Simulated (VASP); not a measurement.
A cell of Dy (hcp) near equilibrium:

```
CELL_PARAMETERS angstrom
      1.81494    -3.14356     0.00000
      1.81494     3.14356     0.00000
      0.00000     0.00000     5.59080
ATOMIC_POSITIONS crystal
  Dy 0.33333 0.66667 0.25000
  Dy 0.66667 0.33333 0.75000
```

All values below come from PBE GGA, VASP's PBE PAW potentials (set 64) (plane waves; VASP).

The 4f electrons are frozen in the core of the lanthanide potential, so the 4f levels and their magnetism are missing.

```json
[
 {"run": "as it is", "ΔE (meV/atom)": "0.0", "σxx": "0.08", "σyy": "0.08", "σzz": "0.11", "largest shear component, with its sign (GPa)": "0.00", "largest force (eV/Å)": "0.000"},
 {"run": "after one change", "ΔE (meV/atom)": "5.6", "σxx": "1.76", "σyy": "0.76", "σzz": "1.82", "largest shear component, with its sign (GPa)": "0.00", "largest force (eV/Å)": "0.027"}
]
```
Stress is in GPa, positive when the cell is compressed.

Problem. Which change was made?
A. uniaxial strain of -1.0 % along y with the ions relaxed
B. biaxial strain of -3.0 % in the xz plane
C. biaxial strain of -1.5 % in the xz plane
D. atom 2 (Dy) moved by -0.150 Å along y

Solution. C, biaxial strain of -1.5 % in the xz plane

The crystal is elemental Dy, a metal, in the hcp structure.
